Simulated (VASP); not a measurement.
The cell holds one TiO2 (rutile) (110) slab, with vacuum along c, ions free to move until forces fall under 0.03 eV/Å, no reconstruction beyond this cell, dipole correction on. Ionisation potential and electron affinity count from the cell's own band edges, surface states included.

```
TiO2
1.0
    2.96975     0.00000     0.00000
    0.00000     6.57004     0.00000
    0.00000     0.00000    25.03716
O Ti
12 6
Direct
  0.00000   0.50000   0.32030
  0.00000   0.00000   0.44821
  0.50000   0.81473   0.36206
  0.50000   0.18527   0.36206
  0.00000   0.50000   0.42230
  0.00000   0.50000   0.57770
  0.50000   0.29516   0.50000
  0.50000   0.70484   0.50000
  0.00000   0.00000   0.55179
  0.50000   0.81473   0.63794
  0.50000   0.18527   0.63794
  0.00000   0.50000   0.67970
  0.00000   0.00000   0.37415
  0.50000   0.50000   0.36369
  0.00000   0.50000   0.50000
  0.50000   0.00000   0.50000
  0.00000   0.00000   0.62585
  0.50000   0.50000   0.63631
```

Computed with PBE GGA, VASP's PBE PAW potentials (set 64) (plane waves; VASP 6.6.1). Settings: 450 eV cut-off, 7×3×1 Γ-centred mesh, Gaussian smearing of 0.050 eV, potentials O Ti_sv.

Slab and bulk use different k-meshes, so the surface energy is good to a few per cent at best.

### Question
Predict its surface energy, ionisation potential, electron affinity, band gap (on the k-mesh).

### Answer

```json
{
  "surface_energy": "0.69 J/m²",
  "ionisation_potential": "7.37 eV",
  "electron_affinity": "6.01 eV",
  "band gap (on the k-mesh)": "1.36 eV"
}
```

The cell is a thin slab with vacuum, built from TiO2 (rutile): (110) face.
